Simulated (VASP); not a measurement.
A run of VASP 6.6.1:

The input INCAR:

```
SYSTEM = LuScAs2
ALGO     = Normal         ! electronic algorithm
EDIFF    = 1E-7           ! SCF threshold, eV
ENCUT    = 520            ! plane-wave cutoff, eV
GGA      = PE             ! functional
ISIF     = 2              ! what is computed and relaxed
ISMEAR   = -1             ! smearing method
LASPH    = .True.         ! aspherical terms in the spheres
LCHARG   = .False.        ! write CHGCAR
LREAL    = Auto         
LWAVE    = .False.        ! write WAVECAR
NBANDS   = 106            ! bands
NELM     = 60             ! most SCF steps
PREC     = Accurate       ! precision mode
SIGMA    = 0.069          ! smearing width, eV
```

File KPOINTS:

```
k-points
0
Gamma
  2 2 2
  0 0 0
```

The input POSCAR:

```
LuScAs2
1.0
    7.8937986761      0.0000000000      0.0000000000
    0.0000000000      7.8937986761      0.0000000000
    0.0000000000      0.0000000000      5.5797534964
Sc As Lu
4 8 4
Direct
   -0.0005888166      0.0036719964      0.0034904768
   -0.0026197780      0.5006806181     -0.0099373566
    0.5015530751      0.0043190866     -0.0059362837
    0.5010773852      0.4978287592     -0.0005383750
   -0.0036020680     -0.0017827919      0.4975067450
    0.2492872039      0.2504954941     -0.0004118462
   -0.0046428851      0.5020003882      0.4978094466
    0.2516247350      0.7495604135      0.0009937715
    0.4957833561      0.0004670755      0.5018433165
    0.7515191663      0.2479956837     -0.0028542480
    0.5012617071      0.5020828580      0.5073935617
    0.7560005322      0.7504924110      0.0002962496
    0.2536199721      0.2506506792      0.5000219099
    0.2493511782      0.7500609330      0.5015035166
    0.7493413808      0.2470030058      0.5001405531
    0.7489068625      0.7502030699      0.5004475559
```

Potentials or basis: VASP PAW PBE potentials, release 64 (Sc_sv, As, Lu).

The run is started by

```console
$ cat potpaw_PBE.64/Sc_sv/POTCAR potpaw_PBE.64/As/POTCAR potpaw_PBE.64/Lu/POTCAR > POTCAR
$ mpirun -np 1 vasp_std > vasp.out
```

Hardware: 1 thread of Intel(R) Xeon(R) Platinum 8259CL CPU @ 2.50GHz (Skylake/Cascade Lake) (shared host).

Q: Estimate the wall time of this run.

A: It took 12 min on 1 thread of Intel(R) Xeon(R) Platinum 8259CL CPU @ 2.50GHz (Skylake/Cascade Lake), with other jobs on the host, peak memory 0.5 GiB. Counts: scf iterations 21, k points 8.
